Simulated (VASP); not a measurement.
Computed with PBE GGA, VASP's PBE PAW potentials (set 64) (plane waves; VASP).

VASP ran on this input.

File POSCAR:
```
BeIn31P32
1
   11.9995217336     0.0000000000     0.0000000000
    0.0000000000    11.9995217336    -0.0000000000
   -0.0000000000    -0.0000000000    11.9995217336
In P Be
31 32 1
Direct
  0.5000000000   0.0000000000   0.0000000000
  0.7500000000   0.2500000000   0.0000000000
  0.7500000000   0.0000000000   0.2500000000
  0.0000000000   0.0000000000   0.0000000000
  0.2500000000   0.2500000000   0.0000000000
  0.5000000000   0.5000000000   0.0000000000
  0.7500000000   0.7500000000   0.0000000000
  0.2500000000   0.0000000000   0.2500000000
  0.5000000000   0.2500000000   0.2500000000
  0.7500000000   0.5000000000   0.2500000000
  0.5000000000   0.0000000000   0.5000000000
  0.7500000000   0.2500000000   0.5000000000
  0.7500000000   0.0000000000   0.7500000000
  0.0000000000   0.5000000000   0.0000000000
  0.2500000000   0.7500000000   0.0000000000
  0.0000000000   0.2500000000   0.2500000000
  0.2500000000   0.5000000000   0.2500000000
  0.5000000000   0.7500000000   0.2500000000
  0.0000000000   0.0000000000   0.5000000000
  0.2500000000   0.2500000000   0.5000000000
  0.7500000000   0.7500000000   0.5000000000
  0.2500000000   0.0000000000   0.7500000000
  0.5000000000   0.2500000000   0.7500000000
  0.7500000000   0.5000000000   0.7500000000
  0.0000000000   0.7500000000   0.2500000000
  0.0000000000   0.5000000000   0.5000000000
  0.2500000000   0.7500000000   0.5000000000
  0.0000000000   0.2500000000   0.7500000000
  0.2500000000   0.5000000000   0.7500000000
  0.5000000000   0.7500000000   0.7500000000
  0.0000000000   0.7500000000   0.7500000000
  0.6250000000   0.1250000000   0.1250000000
  0.8750000000   0.3750000000   0.1250000000
  0.8750000000   0.1250000000   0.3750000000
  0.1250000000   0.1250000000   0.1250000000
  0.3750000000   0.3750000000   0.1250000000
  0.6250000000   0.6250000000   0.1250000000
  0.8750000000   0.8750000000   0.1250000000
  0.3750000000   0.1250000000   0.3750000000
  0.6253970000   0.3789800000   0.3783840000
  0.8750000000   0.6250000000   0.3750000000
  0.6250000000   0.1250000000   0.6250000000
  0.8750000000   0.3750000000   0.6250000000
  0.8750000000   0.1250000000   0.8750000000
  0.1250000000   0.6250000000   0.1250000000
  0.3750000000   0.8750000000   0.1250000000
  0.1250000000   0.3750000000   0.3750000000
  0.3759010000   0.6266260000   0.3753440000
  0.6250000000   0.8750000000   0.3750000000
  0.1250000000   0.1250000000   0.6250000000
  0.3760340000   0.3789900000   0.6264110000
  0.6229730000   0.6215120000   0.6264810000
  0.8750000000   0.8750000000   0.6250000000
  0.3750000000   0.1250000000   0.8750000000
  0.6250000000   0.3750000000   0.8750000000
  0.8750000000   0.6250000000   0.8750000000
  0.1250000000   0.8750000000   0.3750000000
  0.1250000000   0.6250000000   0.6250000000
  0.3750000000   0.8750000000   0.6250000000
  0.1250000000   0.3750000000   0.8750000000
  0.3750000000   0.6250000000   0.8750000000
  0.6250000000   0.8750000000   0.8750000000
  0.1250000000   0.8750000000   0.8750000000
  0.4995470000   0.4976530000   0.5032850000
```

INCAR:
```
SYSTEM=BeIn31P32
LMAXMIX=4   # l cut-off of mixed one-centre charges
ENCUT=400
SIGMA=0.05   # width (eV)
ISYM=0
IBRION=2   # conjugate gradients
NSW=60   # most ionic steps
LREAL=Auto   # projection in real space or not
LWAVE=F
EDIFF=1E-5   # SCF stop (eV)
ISPIN=2   # spin-polarised
MAGMOM=64*0.0156
ISMEAR=0   # Gaussian
ISIF=2   # forces and stress, cell fixed
EDIFFG=-0.03   # ionic stop
LORBIT=10
LCHARG=F
LASPH=T
ALGO=Fast
NELECT=253.0
PREC=Normal
GGA=PE   # PBE
NUPDOWN=1
NELMIN=4
NELM=100
```

KPOINTS:
```
Automatic mesh
0
G
  1 1 1
```

POTCAR, in this order: In P Be (PBE.64 set). Program: vasp_gam.

Output of the run:

File OSZICAR:
```
...
       N       E                     dE             d eps       ncg     rms          rms(c)
DAV:   1    -0.269955858856E+03   -0.98556E-03   -0.12914E+00   736   0.167E+00    0.562E-01
RMM:   2    -0.269961164599E+03   -0.53057E-02   -0.76352E-02   636   0.500E-01    0.132E-01
RMM:   3    -0.269962063480E+03   -0.89888E-03   -0.13683E-02   642   0.228E-01    0.117E-01
RMM:   4    -0.269962176727E+03   -0.11325E-03   -0.23016E-03   689   0.993E-02    0.841E-02
RMM:   5    -0.269962179994E+03   -0.32672E-05   -0.60938E-04   608   0.456E-02    0.234E-02
RMM:   6    -0.269962201310E+03   -0.21316E-04   -0.20581E-04   607   0.235E-02    0.125E-02
RMM:   7    -0.269962198186E+03    0.31244E-05   -0.33895E-05   439   0.974E-03
   4 F= -.26996220E+03 E0= -.26992478E+03  d E =-.748371E+00  mag=     1.0000
       N       E                     dE             d eps       ncg     rms          rms(c)
DAV:   1    -0.270054724012E+03   -0.92523E-01   -0.71977E+00   675   0.448E+00    0.160E+00
RMM:   2    -0.270093254625E+03   -0.38531E-01   -0.50349E-01   636   0.142E+00    0.344E-01
RMM:   3    -0.270101122320E+03   -0.78677E-02   -0.96104E-02   667   0.661E-01    0.340E-01
RMM:   4    -0.270100798410E+03    0.32391E-03   -0.12951E-02   639   0.279E-01    0.184E-01
RMM:   5    -0.270100888843E+03   -0.90433E-04   -0.42714E-03   644   0.142E-01    0.628E-02
RMM:   6    -0.270100970156E+03   -0.81313E-04   -0.11685E-03   730   0.679E-02    0.630E-02
RMM:   7    -0.270100989414E+03   -0.19258E-04   -0.22356E-04   644   0.276E-02    0.267E-02
RMM:   8    -0.270100996894E+03   -0.74801E-05   -0.73290E-05   565   0.144E-02
   5 F= -.27010100E+03 E0= -.27006321E+03  d E =-.138799E+00  mag=     1.0000
       N       E                     dE             d eps       ncg     rms          rms(c)
DAV:   1    -0.270083724653E+03    0.17265E-01   -0.66189E+00   682   0.429E+00    0.154E+00
RMM:   2    -0.270119420081E+03   -0.35695E-01   -0.46796E-01   636   0.138E+00    0.335E-01
RMM:   3    -0.270126609298E+03   -0.71892E-02   -0.88795E-02   662   0.638E-01    0.326E-01
RMM:   4    -0.270126319931E+03    0.28937E-03   -0.12017E-02   639   0.270E-01    0.175E-01
RMM:   5    -0.270126410580E+03   -0.90649E-04   -0.39339E-03   649   0.137E-01    0.616E-02
RMM:   6    -0.270126487468E+03   -0.76889E-04   -0.10834E-03   731   0.645E-02    0.612E-02
RMM:   7    -0.270126506644E+03   -0.19176E-04   -0.20115E-04   656   0.259E-02    0.231E-02
RMM:   8    -0.270126513635E+03   -0.69909E-05   -0.70898E-05   554   0.136E-02
   6 F= -.27012651E+03 E0= -.27008851E+03  d E =-.164315E+00  mag=     1.0000
       N       E                     dE             d eps       ncg     rms          rms(c)
DAV:   1    -0.270127310108E+03   -0.80346E-03   -0.58414E-01   696   0.129E+00    0.425E-01
RMM:   2    -0.270130470418E+03   -0.31603E-02   -0.40926E-02   636   0.407E-01    0.996E-02
RMM:   3    -0.270131077017E+03   -0.60660E-03   -0.76903E-03   662   0.189E-01    0.887E-02
RMM:   4    -0.270131055378E+03    0.21639E-04   -0.10979E-03   639   0.805E-02    0.488E-02
RMM:   5    -0.270131064351E+03   -0.89730E-05   -0.33651E-04   642   0.401E-02    0.184E-02
RMM:   6    -0.270131072123E+03   -0.77718E-05   -0.90724E-05   597   0.193E-02
   7 F= -.27013107E+03 E0= -.27009312E+03  d E =-.168874E+00  mag=     1.0000
       N       E                     dE             d eps       ncg     rms          rms(c)
DAV:   1    -0.270165286194E+03   -0.34222E-01   -0.22718E+00   696   0.267E+00    0.968E-01
RMM:   2    -0.270178183086E+03   -0.12897E-01   -0.17129E-01   636   0.868E-01    0.237E-01
RMM:   3    -0.270181051515E+03   -0.28684E-02   -0.36419E-02   691   0.408E-01    0.199E-01
RMM:   4    -0.270180709199E+03    0.34232E-03   -0.42893E-03   636   0.164E-01    0.105E-01
RMM:   5    -0.270180721528E+03   -0.12328E-04   -0.20479E-03   638   0.929E-02    0.391E-02
RMM:   6    -0.270180719202E+03    0.23255E-05   -0.38302E-04   677   0.439E-02    0.344E-02
RMM:   7    -0.270180726483E+03   -0.72807E-05   -0.18225E-04   656   0.235E-02    0.172E-02
RMM:   8    -0.270180727431E+03   -0.94769E-06   -0.29649E-05   422   0.116E-02
   8 F= -.27018073E+03 E0= -.27014231E+03  d E =-.496553E-01  mag=     1.0000
       N       E                     dE             d eps       ncg     rms          rms(c)
DAV:   1    -0.270181590611E+03   -0.86413E-03   -0.65116E-02   744   0.452E-01    0.165E-01
RMM:   2    -0.270181971387E+03   -0.38078E-03   -0.50262E-03   636   0.148E-01    0.408E-02
RMM:   3    -0.270182062555E+03   -0.91168E-04   -0.11175E-03   695   0.701E-02    0.355E-02
RMM:   4    -0.270182052529E+03    0.10025E-04   -0.12726E-04   636   0.281E-02    0.196E-02
RMM:   5    -0.270182052859E+03   -0.32982E-06   -0.70441E-05   617   0.165E-02
   9 F= -.27018205E+03 E0= -.27014359E+03  d E =-.509807E-01  mag=     1.0000
       N       E                     dE             d eps       ncg     rms          rms(c)
DAV:   1    -0.270188139005E+03   -0.60865E-02   -0.45769E-01   696   0.118E+00    0.426E-01
RMM:   2    -0.270191091399E+03   -0.29524E-02   -0.35652E-02   636   0.391E-01    0.984E-02
RMM:   3    -0.270191744855E+03   -0.65346E-03   -0.72473E-03   682   0.183E-01    0.896E-02
RMM:   4    -0.270191690546E+03    0.54308E-04   -0.86558E-04   645   0.749E-02    0.495E-02
RMM:   5    -0.270191685465E+03    0.50810E-05   -0.42377E-04   638   0.418E-02    0.155E-02
RMM:   6    -0.270191685312E+03    0.15342E-06   -0.73390E-05   616   0.201E-02
  10 F= -.27019169E+03 E0= -.27015315E+03  d E =-.963245E-02  mag=     1.0000
       N       E                     dE             d eps       ncg     rms          rms(c)
DAV:   1    -0.270191916534E+03   -0.23107E-03   -0.56589E-02   728   0.417E-01    0.150E-01
RMM:   2    -0.270192302206E+03   -0.38567E-03   -0.45807E-03   636   0.140E-01    0.353E-02
RMM:   3    -0.270192387218E+03   -0.85012E-04   -0.92838E-04   682   0.655E-02    0.344E-02
RMM:   4    -0.270192381204E+03    0.60134E-05   -0.11639E-04   647   0.270E-02    0.199E-02
RMM:   5    -0.270192381342E+03   -0.13777E-06   -0.61217E-05   589   0.153E-02
  11 F= -.27019238E+03 E0= -.27015383E+03  d E =-.103285E-01  mag=     1.0000
       N       E                     dE             d eps       ncg     rms          rms(c)
DAV:   1    -0.270193757912E+03   -0.13767E-02   -0.21944E-01   664   0.822E-01    0.277E-01
RMM:   2    -0.270195096287E+03   -0.13384E-02   -0.16077E-02   636   0.264E-01    0.626E-02
RMM:   3    -0.270195436973E+03   -0.34069E-03   -0.34966E-03   691   0.126E-01    0.670E-02
RMM:   4    -0.270195423185E+03    0.13788E-04   -0.40559E-04   644   0.507E-02    0.454E-02
RMM:   5    -0.270195413563E+03    0.96225E-05   -0.28680E-04   636   0.311E-02    0.133E-02
RMM:   6    -0.270195412407E+03    0.11552E-05   -0.36610E-05   465   0.147E-02
  12 F= -.27019541E+03 E0= -.27015685E+03  d E =-.303107E-02  mag=     1.0000
       N       E                     dE             d eps       ncg     rms          rms(c)
DAV:   1    -0.270195341293E+03    0.72269E-04   -0.26826E-02   744   0.289E-01    0.990E-02
RMM:   2    -0.270195511744E+03   -0.17045E-03   -0.21058E-03   636   0.944E-02    0.233E-02
RMM:   3    -0.270195561698E+03   -0.49954E-04   -0.49612E-04   700   0.460E-02    0.260E-02
RMM:   4    -0.270195560229E+03    0.14696E-05   -0.52189E-05   548   0.182E-02
  13 F= -.27019556E+03 E0= -.27015700E+03  d E =-.317889E-02  mag=     1.0000
       N       E                     dE             d eps       ncg     rms          rms(c)
DAV:   1    -0.270196272938E+03   -0.71124E-03   -0.11301E-01   664   0.587E-01    0.193E-01
RMM:   2    -0.270196875252E+03   -0.60231E-03   -0.75229E-03   636   0.181E-01    0.456E-02
RMM:   3    -0.270197019669E+03   -0.14442E-03   -0.15371E-03   669   0.864E-02    0.431E-02
RMM:   4    -0.270197018314E+03    0.13551E-05   -0.21662E-04   641   0.365E-02    0.275E-02
RMM:   5    -0.270197018513E+03   -0.19964E-06   -0.99748E-05   614   0.200E-02
  14 F= -.27019702E+03 E0= -.27015846E+03  d E =-.145828E-02  mag=     1.0000
```

OUTCAR:
```
------------------------ aborting loop because EDIFF is reached ----------------------------------------
  FORCE on cell =-STRESS in cart. coord.  units (eV):
  Direction    XX          YY          ZZ          XY          YZ          ZX
  --------------------------------------------------------------------------------------
  Total      -27.6358722    -27.6204532    -27.6316074     -0.1240134     -0.0367040     -0.1546562
  in kB      -25.6266565    -25.6123585    -25.6227018     -0.1149972     -0.0340355     -0.1434122
  external PRESSURE =     -25.6205723 kB  Pullay stress =       0.0000000 kB
  volume of cell :     1727.79
      direct lattice vectors                 reciprocal lattice vectors
    11.999521734  0.000000000  0.000000000     0.083336655  0.000000000  0.000000000
     0.000000000 11.999521734  0.000000000     0.000000000  0.083336655  0.000000000
     0.000000000  0.000000000 11.999521734     0.000000000  0.000000000  0.083336655
  FREE ENERGIE OF THE ION-ELECTRON SYSTEM (eV)
  ---------------------------------------------------
  free  energy   TOTEN  =      -270.1970185135 eV

  energy  without entropy=     -270.1199024511  energy(sigma->0) =     -270.15846048

 total charge

# of ion       s       p       d       tot
------------------------------------------
    1        1.158   1.302   0.198   2.658
    2        1.160   1.338   0.205   2.703
    3        1.160   1.338   0.205   2.703
    4        1.160   1.338   0.205   2.703
    5        1.160   1.337   0.205   2.702
    6        1.160   1.353   0.208   2.721
    7        1.160   1.335   0.205   2.700
    8        1.160   1.336   0.205   2.701
    9        1.159   1.323   0.200   2.682
   10        1.159   1.323   0.200   2.682
   11        1.160   1.354   0.208   2.722
   12        1.159   1.323   0.200   2.682
   13        1.160   1.336   0.205   2.701
   14        1.158   1.302   0.198   2.658
   15        1.160   1.334   0.204   2.698
   16        1.160   1.337   0.205   2.702
   17        1.159   1.322   0.200   2.682
   18        1.159   1.323   0.200   2.682
   19        1.158   1.302   0.198   2.659
   20        1.159   1.323   0.200   2.683
   21        1.159   1.324   0.201   2.684
   22        1.160   1.337   0.205   2.702
   23        1.159   1.323   0.200   2.682
   24        1.159   1.322   0.200   2.681
   25        1.160   1.336   0.205   2.701
   26        1.160   1.354   0.208   2.722
   27        1.159   1.323   0.200   2.682
   28        1.160   1.337   0.205   2.702
   29        1.159   1.323   0.200   2.682
   30        1.159   1.322   0.200   2.681
   31        1.160   1.335   0.205   2.700
   32        1.031   1.451   0.000   2.482
   33        1.031   1.451   0.000   2.482
   34        1.031   1.450   0.000   2.482
   35        1.030   1.456   0.000   2.487
   36        1.030   1.458   0.000   2.488
   37        1.030   1.458   0.000   2.488
   38        1.031   1.456   0.000   2.487
   39        1.030   1.458   0.000   2.488
   40        1.031   1.442   0.000   2.474
   41        1.030   1.458   0.000   2.488
   42        1.030   1.458   0.000   2.488
   43        1.030   1.458   0.000   2.488
   44        1.030   1.456   0.000   2.487
   45        1.031   1.450   0.000   2.482
   46        1.031   1.450   0.000   2.482
   47        1.030   1.458   0.000   2.488
   48        1.032   1.442   0.000   2.473
   49        1.030   1.458   0.000   2.488
   50        1.031   1.450   0.000   2.482
   51        1.031   1.443   0.000   2.474
   52        1.031   1.442   0.000   2.474
   53        1.031   1.451   0.000   2.482
   54        1.031   1.450   0.000   2.482
   55        1.030   1.458   0.000   2.488
   56        1.032   1.450   0.000   2.481
   57        1.032   1.450   0.000   2.481
   58        1.030   1.458   0.000   2.488
   59        1.030   1.458   0.000   2.488
   60        1.031   1.450   0.000   2.482
   61        1.030   1.458   0.000   2.488
   62        1.031   1.450   0.000   2.481
   63        1.031   1.456   0.000   2.486
   64        0.350   0.527   0.000   0.877
--------------------------------------------------
tot         69.276  88.234   6.288 163.799

 magnetization (x)

# of ion       s       p       d       tot
------------------------------------------
    1       -0.001   0.001   0.003   0.003
    2       -0.001   0.002   0.003   0.004
    3       -0.001   0.002   0.003   0.004
    4       -0.001   0.002   0.003   0.004
    5       -0.001   0.002   0.003   0.004
    6       -0.001   0.001   0.004   0.004
    7       -0.001   0.002   0.003   0.004
    8       -0.001   0.002   0.003   0.004
    9       -0.001   0.002   0.003   0.004
   10       -0.001   0.002   0.004   0.004
   11       -0.001   0.001   0.004   0.004
   12       -0.001   0.002   0.004   0.004
   13       -0.001   0.002   0.003   0.004
   14       -0.001   0.001   0.003   0.003
   15       -0.001   0.002   0.003   0.004
   16       -0.001   0.002   0.003   0.004
   17       -0.001   0.002   0.004   0.004
...
```
(Selected blocks of OUTCAR.)

File CONTCAR:
```
BeIn31P32
   1.00000000000000
    11.9995217336000000    0.0000000000000000    0.0000000000000000
     0.0000000000000000   11.9995217336000000    0.0000000000000000
     0.0000000000000000    0.0000000000000000   11.9995217336000000
  In              P               Be
    31    32     1
Direct
     0.5000666210428618    0.0003285768170598    0.0004571793861337
     0.7493995525787644    0.2505768143910719    0.0003737607929273
     0.7493041399504765    0.0001854384751709    0.2508567298191502
     0.9999338694171033    0.0005027052803085    0.0000575839727219
     0.2506877382988866    0.2507635946651389    0.9997974140166282
     0.4999166913048257    0.4999447407027260    0.0003392118816470
     0.7493640820307056    0.7494071852122495    0.9998566408370189
     0.2507090046064839    0.9997971341227352    0.2507284433357443
     0.5021027760724703    0.2563407160786718    0.2564150432552048
     0.7436170184282040    0.4980033536627978    0.2564592727029018
     0.4999120909527067    0.9999310964289259    0.5000654967425326
     0.7437602943726140    0.2563262690793029    0.4980725660616254
     0.7492771485413260    0.9997177285935639    0.7494072742908482
     0.9999335196328479    0.4997391781880418    0.0005332498155390
     0.2505328252825990    0.7495217691396598    0.0002944884912535
     0.9997897868497201    0.2507091391829744    0.2507647735193925
     0.2563503518527231    0.5022407736234626    0.2563431749028817
     0.4979443154672901    0.7437005159764344    0.2563976248550905
     0.9997454943099431    0.0000363701923517    0.5002146442892308
     0.2562950180247675    0.2562265946820091    0.5019975777769295
     0.7436654426059780    0.7436509747715426    0.5020980815405353
     0.2506968961658310    0.0002926045648109    0.7493465471916071
     0.4979968499727751    0.2562119605466260    0.7439240556615963
     0.7438635826370842    0.5020760796408079    0.7440065289687187
     0.0001308658952315    0.7495041952237064    0.2506552960684501
     0.0001261057254032    0.4999741978860797    0.4999731287156465
     0.2562427337274866    0.7437759184962429    0.4978814298679683
     0.0004770692875083    0.2506828518241894    0.7494103221478080
     0.2562116857362369    0.4979679662985422    0.7438590874986878
     0.5020479420708348    0.7438296131336348    0.7439701736005186
     0.9997112342841923    0.7494070798860865    0.7493590751128045
     0.6236907536192288    0.1274535959968373    0.1276431581631172
     0.8725349951283830    0.3763843363527850    0.1275729656573039
     0.8727348591244494    0.1273261666332952    0.3766285287386651
     0.1254381370947986    0.1255691979893155    0.1255036780956479
     0.3753493723721837    0.3753520917841646    0.1262425837333808
     0.6245910466484619    0.6246708454862961    0.1260823174079902
     0.8746436686867283    0.8749926040976623    0.1254225486753167
     0.3754267058203917    0.1259828014353518    0.3754807719098960
     0.6100034516517705    0.3901998102841099    0.3904047278289447
     0.8740212191296242    0.6246847059156905    0.3755593951001702
     0.6245875707195578    0.1259644277172783    0.6246674886714808
     0.8741728593693292    0.3754513166525998    0.6247477022490620
     0.8746131668920399    0.1256046664104248    0.8745477838550685
     0.1272235478308411    0.6236870510037866    0.1274330148146350
     0.3765277879603431    0.8727915447998296    0.1273715975920618
     0.1260670412426382    0.3755002967316424    0.3753254687551619
     0.3902596538032410    0.6099587455354866    0.3903747219847001
     0.6246224620428336    0.8739790723084154    0.3755455356983889
     0.1273054795201518    0.1272744725008523    0.6234469738989374
     0.3897843109223851    0.3899377743452339    0.6103842059826445
     0.6101254574174961    0.6099971852340318    0.6105486181819295
     0.8725477725162895    0.8726807555088388    0.6235207775629251
     0.3764827100157010    0.1272492603752073    0.8729235708698377
     0.6245973180443868    0.3753741513487350    0.8742838896353253
     0.8729975275042602    0.6235904584162700    0.8730988427240088
     0.1271572418039801    0.8729109810862135    0.3765340509794521
     0.1259462505766381    0.6247552199773418    0.6245924973976618
     0.3753572371193243    0.8740156734363734    0.6246858586839814
     0.1271786657454851    0.3765268258767875    0.8729338277953349
     0.3753814034766349    0.6246275191498054    0.8742462263824871
     0.6234962835732852    0.8729565028738095    0.8730542096665503
     0.1252047670638122    0.8750591842088153    0.8746764454454394
     0.4999685284374411    0.4998786217597912    0.5005051387427386
```

The cell is charged, with a uniform compensating background. Its total energy and pressure therefore depend on the arbitrary zero of the average potential and hold no correction for the charge, so the large negative pressure is no measure of the defect's real strain. The supercell is sampled at Γ alone, which is coarse: total energies, pressure and levels can be off, energies of defects by several tenths of an eV.

The cell is a supercell with a defect, built from InP (zinc blende): Be_In, charge +2. Be on an In site is an acceptor, so at this charge three electrons are missing from the host's valence band. The holes spread over the whole cell, and this is not a localised charge state of the defect.
